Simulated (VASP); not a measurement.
Given:

```
CELL_PARAMETERS angstrom
      0.00000     3.26651     3.25270
      3.25905     0.00000     3.25270
      3.25905     3.26651     0.00000
ATOMIC_POSITIONS crystal
  Sn 0.00000 0.00000 0.00000
  Sn 0.23661 0.26339 0.26339
```

Level of theory: PBE GGA, VASP's PBE PAW potentials (set 64) (plane waves; VASP 6.6.1). Numerical set-up: 400 eV cut-off, KSPACING 0.16 per Å, Gaussian smearing of 0.050 eV, potentials Sn_d.

Which forces act on the atoms, in eV/Å?

| atom | Fx | Fy | Fz |
|---|---|---|---|
| Sn1 | 0.667 | 0.000 | 0.000 |
| Sn2 | -0.667 | 0.000 | 0.000 |

Give the stress tensor in GPa (positive for a compressed cell).

```
 2.55   0.00   0.00
 0.00   2.64  -1.92
 0.00  -1.92   2.76
```
The pressure is its mean diagonal, 2.65 GPa.

The compound is Sn in the diamond structure, grey tin, stable below 13 °C. The cell was not relaxed at this level, atoms are displaced from their ideal sites. The run is one of a series of settings (KGAMMA = .TRUE., KSPACING = 0.16, KPOINTS file removed against the base run), some of them coarse on purpose.
